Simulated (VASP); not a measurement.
# CeMo (P-6m2) in VASP: notebook

CeMo is run at these levels: PBE; tasks: single point, relaxation of cell and atoms.

Everything below comes from runs of VASP 6.6.1. Logs are shortened: lines on timing, memory, paths and dates and some standing lists are left out, and cuts for length are marked.

## Step 1: The cell of the first run

It takes space group P-6m2 (No. 187, hexagonal). Conventional cell: a = 2.872 Å, b = 2.872 Å, c = 5.644 Å, α = 90.00°, β = 90.00°, γ = 120.00°. Ce (site symmetry -6m2) has 6 Ce at 2.87 Å and 6 Mo at 3.27 Å within 3.8 Å. Mo (site symmetry -6m2) has 6 Mo at 2.87 Å and 6 Ce at 3.27 Å within 3.8 Å.

## Step 2: Single point, PBE, collinear spin, ferromagnetic start

Contents of INCAR:

```
ALGO = Normal ; EDIFF = 1E-6
ENCUT = 520 ; GGA = PE
ISIF = 2 ; ISMEAR = -1
ISPIN = 2 ; LASPH = True
LCHARG = False ; LMAXMIX = 6
LORBIT = 11 ; LREAL = False
LWAVE = False ; MAGMOM = 1 1
NBANDS = 24 ; NELM = 150
PREC = Accurate ; SIGMA = 0.05
```

Contents of KPOINTS:

```
k-points
0
Gamma
  9 9 5
```

Contents of POSCAR:

```
CeMo
1.0
    2.8722029466      0.0000000000      0.0000000000
   -1.4361014733      2.4874007166      0.0000000000
    0.0000000000      0.0000000000      5.6441671908
Ce Mo
1 1
Direct
    0.0000000000      0.0000000000      0.5000000000
    0.6666666667      0.3333333333      0.0000000000
```

Potentials or basis: VASP PAW PBE potentials, release 64 (Ce, Mo_sv).

Started as:

```console
$ cat potpaw_PBE.64/Ce/POTCAR potpaw_PBE.64/Mo_sv/POTCAR > POTCAR
$ mpirun -np 1 vasp_std > vasp.out
```

OUTCAR:

```text
EDIFF = 1E-6
   ENCUT = 520
   GGA = PE
   ISIF = 2
   ISMEAR = -1
   ISPIN = 2
   LASPH = True
   LORBIT = 11
   LREAL = False
   NELM = 150
   PREC = Accurate

 ion  position               nearest neighbor table
   1  0.000  0.000  0.500-   2 3.27   2 3.27   2 3.27   2 3.27   2 3.27   2 3.27
   2  0.667  0.333  0.000-   1 3.27   1 3.27   1 3.27   1 3.27   1 3.27   1 3.27

  LATTYP: Found a hexagonal cell.
 ALAT       =     2.8722029466
 C/A-ratio  =     1.9651004110

  Lattice vectors:

 A1 = (   2.8722029466,   0.0000000000,   0.0000000000)
 A2 = (  -1.4361014733,   2.4874007166,   0.0000000000)
 A3 = (   0.0000000000,   0.0000000000,   5.6441671908)

Analysis of symmetry for initial positions (statically):
=====================================================================
 Subroutine PRICEL returns:
 Original cell was already a primitive cell.

 Routine SETGRP: Setting up the symmetry group for a
 hexagonal supercell.

 Subroutine GETGRP returns: Found 12 space group operations
 (whereof 12 operations were pure point group operations)
 out of a pool of 24 trial point group operations.

The static configuration has the point symmetry D_3h.

Analysis of symmetry for dynamics (positions and initial velocities):
=====================================================================
 Subroutine PRICEL returns:
 Original cell was already a primitive cell.

 Routine SETGRP: Setting up the symmetry group for a
 hexagonal supercell.

 Subroutine GETGRP returns: Found 12 space group operations
 (whereof 12 operations were pure point group operations)
 out of a pool of 24 trial point group operations.

The dynamic configuration has the point symmetry D_3h.

Analysis of structural, dynamic, and magnetic symmetry:
=====================================================================
 Subroutine PRICEL returns:
 Original cell was already a primitive cell.

 Routine SETGRP: Setting up the symmetry group for a
 hexagonal supercell.

 Subroutine GETGRP returns: Found 12 space group operations
 (whereof 12 operations were pure point group operations)
 out of a pool of 24 trial point group operations.

The overall configuration has the point symmetry D_3h.

 Subroutine INISYM returns: Found 12 space group operations
 (whereof 12 operations are pure point group operations),
 and found     1 'primitive' translations

----------------------------------------------------------------------------------------

                                     Primitive cell

  volume of cell :      40.3237

  direct lattice vectors                    reciprocal lattice vectors
     2.872202947  0.000000000  0.000000000     0.348164812  0.201013048  0.000000000
    -1.436101473  2.487400717  0.000000000     0.000000000  0.402026096  0.000000000
     0.000000000  0.000000000  5.644167191     0.000000000  0.000000000  0.177174057

  length of vectors
     2.872202947  2.872202947  5.644167191     0.402026096  0.402026096  0.177174057

  position of ions in fractional coordinates (direct lattice)
     0.000000000  0.000000000  0.500000000
     0.666666667  0.333333333  0.000000000

  ion indices of the primitive-cell ions
   primitive index   ion index
                 1           1
                 2           2

----------------------------------------------------------------------------------------

 KPOINTS: k-points

Automatic generation of k-mesh.
 Grid dimensions read from file:
 generate k-points for:    9    9    5

 Generating k-lattice:

  Cartesian coordinates                     Fractional coordinates (reciprocal lattice)
     0.038684979  0.022334783  0.000000000     0.111111111  0.000000000  0.000000000
     0.000000000  0.044669566  0.000000000     0.000000000  0.111111111  0.000000000
     0.000000000  0.000000000  0.035434811     0.000000000  0.000000000  0.200000000

  Length of vectors
     0.044669566  0.044669566  0.035434811

  Shift w.r.t. Gamma in fractional coordinates (k-lattice)
     0.000000000  0.000000000  0.000000000

 Subroutine IBZKPT returns following result:
 ===========================================

 Found     36 irreducible k-points:

 Following reciprocal coordinates:
            Coordinates               Weight
  0.000000  0.000000  0.000000      1.000000
  0.111111  0.000000  0.000000      6.000000
  0.222222  0.000000  0.000000      6.000000
  0.333333  0.000000  0.000000      6.000000
  0.444444  0.000000  0.000000      6.000000
  0.111111  0.111111  0.000000      6.000000
[... 16 lines left out ...]
  0.333333  0.222222  0.200000     24.000000
  0.333333  0.333333  0.200000      4.000000
 [... further k-points ...]
   k-points           NKPTS =     36   k-points in BZ     NKDIM =     36   number of bands    NBANDS=     24
   number of dos      NEDOS =    301   number of ions     NIONS =      2
   total plane-waves  NPLWV =  24192
   dimension x,y,z NGX =    24 NGY =   24 NGZ =   42
   dimension x,y,z NGXF=    48 NGYF=   48 NGZF=   84
   ions per type =               1   1
   NGX,Y,Z   is equivalent  to a cutoff of  13.89, 13.89, 12.37 a.u.
   NGXF,Y,Z  is equivalent  to a cutoff of  27.78, 27.78, 24.74 a.u.
 SYSTEM =  unknown system
   PREC   = accura    normal or accurate (medium, high low for compatibility)
   ISTART =      0    job   : 0-new  1-cont  2-samecut
   ICHARG =      2    charge: 1-file 2-atom 10-const
   ISPIN  =      2    spin polarized calculation?
   LNONCOLLINEAR =      F non collinear calculations
   LSORBIT =      F    spin-orbit coupling
   LASPH  =      T    aspherical Exc in radial PAW
   ENCUT  =  520.0 eV  38.22 Ry    6.18 a.u.   5.34  5.34 10.49*2*pi/ulx,y,z
   NELM   =    150;   NELMIN=  2; NELMDL= -5     # of ELM steps
   EDIFF  = 0.1E-05   stopping-criterion for ELM
   LREAL  =      F    real-space projection
   EDIFFG = 0.1E-04   stopping-criterion for IOM
   NSW    =      0    number of steps for IOM
   IBRION =     -1    ionic relax: 0-MD 1-quasi-New 2-CG
   NFREE  =      0    steps in history (QN), initial steepest desc. (CG)
   ISIF   =      2    stress and relaxation
   ISYM   =      2    0-nonsym 1-usesym 2-fastsym
   POTIM  = 0.5000    time-step for ionic-motion
   TEBEG  =    0.0;   TEEND  =   0.0 temperature during run
   PSTRESS=    0.0 pullay stress
   NELECT =      26.0000    total number of electrons
   NUPDOWN=      -1.0000    fix difference up-down
   EMIN   =  10.00;   EMAX   =-10.00  energy-range for DOS
   EFERMI =   0.00;   METHOD = LEGACY
   ISMEAR =    -1;   SIGMA  =   0.05  broadening in eV -4-tet -1-fermi 0-gaus
   EFERMI_NEDOS =   21; number of points for ismear=-14 and -15
   IALGO  =     38    algorithm
   IMIX   =      4    mixing-type and parameters
     AMIX     =   0.40;   BMIX     =  1.00
     AMIX_MAG =   1.60;   BMIX_MAG =  1.00
  volume/ion in A,a.u.               =      20.16       136.06
  Fermi-wavevector in a.u.,A,eV,Ry     =   1.414314  2.672665 27.215499  2.000283
  Thomas-Fermi vector in A             =   2.535869
   LORBIT       =     11    0 simple, 1 ext, 2 COOP (PROOUT), +10 PAW based schemes
   GGA     = PE    functional components
   LHFCALC =     F    Hartree Fock is set to
   AEXX    =    0.0000 exact exchange contribution
   IVDW    =     0    specifies the selected vdW correction
   LEPSILON=     F    determine dielectric tensor
   LRPA    =     F    only Hartree local field effects (RPA)
 spin polarized calculation
  energy-cutoff  :      520.00
  volume of cell :       40.32
 maximum number of plane-waves:      1107
 NGX is ok and might be reduce to    24
   NGX = 11   NGY = 11   NGZ = 21

 number of electron      26.0000001 magnetization       0.0068217

 number of electron      26.0000001 magnetization      -0.0000128

 Free energy of the ion-electron system (eV)
  ---------------------------------------------------
  ext. energy  EPLUGINS =         0.00000000
  ---------------------------------------------------
  free energy    TOTEN  =       -15.80568279 eV

  energy without entropy =      -15.78049823  energy(sigma->0) =      -15.79309051

 E-fermi :  10.7150     XC(G=0): -12.3162

 val. band max:       10.7148923042   @ k =   0.2222   0.2222   0.4000
 cond. band min:      10.7389722915   @ k =   0.2222   0.2222   0.2000
 fundamental gap:      0.0240799873
 Fermi energy:        10.7150484198

 spin component 1

 k-point     1 :       0.0000    0.0000    0.0000
  band No.  band energies     occupation
      1     -50.0684      1.00000
      2     -24.4739      1.00000
      3     -24.2141      1.00000
      4     -23.6294      1.00000
      5     -23.6294      1.00000
      6      -7.1203      1.00000
[... 16 lines left out ...]
     23      13.2034      0.00000
     24      13.4774      0.00000
[... 598 lines left out ...]
      2     -24.2292      1.00000
      3     -24.2231      1.00000
      4     -24.0630      1.00000
      5     -22.7614      1.00000
      6      -8.1184      1.00000
[... 16 lines left out ...]
     23      15.4197      0.00000
     24      15.7286      0.00000

 [... further k-points ...]

 spin component 2

 k-point     1 :       0.0000    0.0000    0.0000
  band No.  band energies     occupation
      1     -50.0684      1.00000
      2     -24.4739      1.00000
      3     -24.2141      1.00000
      4     -23.6294      1.00000
      5     -23.6294      1.00000
      6      -7.1203      1.00000
[... 16 lines left out ...]
     23      13.2034      0.00000
     24      13.4774      0.00000
[... 598 lines left out ...]
      2     -24.2292      1.00000
      3     -24.2231      1.00000
      4     -24.0629      1.00000
      5     -22.7614      1.00000
      6      -8.1184      1.00000
[... 16 lines left out ...]
     23      15.4197      0.00000
     24      15.7286      0.00000

 [... further k-points ...]
[... 5 lines left out ...]
  --------------------------------------------------------------------------------------
  -------------------------------------------------------------------------------------
  Total       -0.0111460     -0.0111460     -0.0441120      0.0000000      0.0000000     -0.0000000
  in kB       -0.4428606     -0.4428606     -1.7526944      0.0000000      0.0000000     -0.0000000
  external PRESSURE =      -0.8794718 kB  Pullay stress =       0.0000000 kB

 VOLUME and BASIS-vectors are now :
 -----------------------------------------------------------------------------
  energy-cutoff  :      520.00
  volume of cell :       40.32
      direct lattice vectors                 reciprocal lattice vectors
     2.872202947  0.000000000  0.000000000     0.348164812  0.201013048  0.000000000
    -1.436101473  2.487400717  0.000000000     0.000000000  0.402026096  0.000000000
     0.000000000  0.000000000  5.644167191     0.000000000  0.000000000  0.177174057

 POSITION                                       TOTAL-FORCE (eV/Angst)
 -----------------------------------------------------------------------------------
      0.00000      0.00000      2.82208        -0.000000      0.000000      0.000000
      1.43610      0.82913      0.00000         0.000000      0.000000      0.000000
 -----------------------------------------------------------------------------------
    total drift:                               -0.000000      0.000000      0.000000

  FREE ENERGIE OF THE ION-ELECTRON SYSTEM (eV)
  ---------------------------------------------------
  free  energy   TOTEN  =       -15.8056827889 eV

  energy  without entropy=      -15.7804982317  energy(sigma->0) =      -15.79309051

 total charge

# of ion       s       p       d       f       tot
--------------------------------------------------
    1        2.047   5.574   1.550   1.150  10.320
    2        2.367   6.111   3.826   0.000  12.304
--------------------------------------------------
tot          4.414  11.685   5.376   1.150  22.625

 magnetization (x)

# of ion       s       p       d       f       tot
--------------------------------------------------
    1       -0.000  -0.000  -0.000  -0.000  -0.000
    2        0.000   0.000   0.000   0.000   0.000
--------------------------------------------------
tot         -0.000   0.000   0.000  -0.000  -0.000
```

Wall time 59 s (1 thread of Intel Xeon 6975P-C (Granite Rapids), shared host); peak memory 0.24 GiB.

What came out:

| Item | Value |
| --- | --- |
| Free energy | -15.8057 eV |
| Pressure | -0.1 GPa |
| Band gap on the k mesh | zero (filled and empty bands overlap) |
| Net moment | 0.00 μB per cell |
| Valence electrons inside the program's atomic spheres | Ce 10.32; Mo 12.30 |

Caveat: the magnetic or orbital state may not be the lowest; the moments typed at the start vanished in this run; spin-orbit coupling is left out, which moves the levels of the heavy elements; semilocal functionals describe open f shells poorly, which spoils levels, moments and volumes.

## Step 3: Relaxation of cell and atoms, PBE, collinear spin, ferromagnetic start

This run uses another cell than the first one, of 27.43 Å³/atom.

Contents of INCAR:

```
SYSTEM = CeMo
PREC = Accurate
ENCUT = 600
EDIFF = 1E-6
ISMEAR = -1
SIGMA = 0.05
LREAL = .FALSE.
LASPH = .TRUE.
NELM = 150
ALGO = Normal
ISIF = 3
LWAVE = .FALSE.
LCHARG = .FALSE.
ISPIN = 2
MAGMOM = 1 1
LORBIT = 11
LMAXMIX = 6
GGA = PE
IBRION = 2
NSW = 90
EDIFFG = -0.015
```

Contents of KPOINTS:

```
regular mesh
0
G
  9 9 5
  0 0 0
```

Contents of POSCAR:

```
CeMo
1.0
    3.4400000000      0.0000000000      0.0000000000
   -1.7200000000      2.9791273890      0.0000000000
    0.0000000000      0.0000000000      5.3530000000
Ce Mo
1 1
Direct
    0.0000000000      0.0000000000      0.5000000000
    0.6666666670      0.3333333330      0.0000000000
```

Potentials or basis: VASP PAW PBE potentials, release 64 (Ce, Mo_sv).

Started as:

```console
$ cat potpaw_PBE.64/Ce/POTCAR potpaw_PBE.64/Mo_sv/POTCAR > POTCAR
$ mpirun -np 1 vasp_std > vasp.out
```

Wall time 7.5 min (1 thread of Intel Xeon 6975P-C (Granite Rapids), shared host); peak memory 0.31 GiB.

The run converged. Its results:

```yaml
Free_energy: -15.6050 eV
Relaxed_volume: 20.37 Å³/atom
Relaxed_cell: a = 3.146 Å, b = 3.146 Å, c = 4.752 Å, α = 90.00°, β = 90.00°, γ = 120.00°
Space_group_after_relaxing_to_0.1_Å: P-6m2 (No. 187)
Energy_gained_by_relaxing: 430.4 meV/atom
Ionic_steps: 7
Pressure_after_relaxing: 0.0 GPa
Band_gap_on_the_k_mesh: zero (filled and empty bands overlap)
Net_moment: 0.00 μB per cell
Valence_electrons_inside_the_program's_atomic_spheres: Ce 10.14; Mo 12.40
```

The path:
```
step  energy change (eV)  largest force (eV/Å)  pressure (GPa)  volume (Å³)
   1              0.0000                0.0000          -14.70        54.86
   2             -0.7483                0.0000           10.82        37.18
   3             -0.8607                0.0000           -0.20        40.80
   4             -0.8605                0.0000            0.40        40.54
   5             -0.8606                0.0000           -0.32        40.83
   6             -0.8607                0.0000            0.02        40.73
   7             -0.8607                0.0000           -0.03        40.74
```

Final structure:
```
Ce Mo
1.0
     3.14644    0.00000    0.00000
    -1.57322    2.72490    0.00000
     0.00000    0.00000    4.75180
Ce Mo
1 1
Direct
  0.00000 0.00000 0.50000
  0.66667 0.33333 0.00000
```

Levels at points of the mesh, in eV from the Fermi level:
Spin up:
```
           k point  band 11  band 12  band 13  band 14  band 15  band 16
(0.00, 0.00, 0.00)    -0.48    -0.48    -0.08    -0.02    -0.02     0.57
```
Spin down:
```csv
k point,band 10,band 11,band 12,band 13,band 14,band 15,band 16,band 17
"(0.00, 0.00, 0.00)",-2.65,-0.48,-0.48,-0.08,-0.02,-0.02,0.57,1.44
```

Caveat: the magnetic or orbital state may not be the lowest; the volume moved by over 15 % at a fixed basis, so the end points are rough; the moments typed at the start vanished in this run; spin-orbit coupling is left out, which moves the levels of the heavy elements; semilocal functionals describe open f shells poorly, which spoils levels, moments and volumes. The state reached can hang on the start; a lower one may exist.

The gap in the log of VASP goes by the Fermi energy; the results here count the filled bands.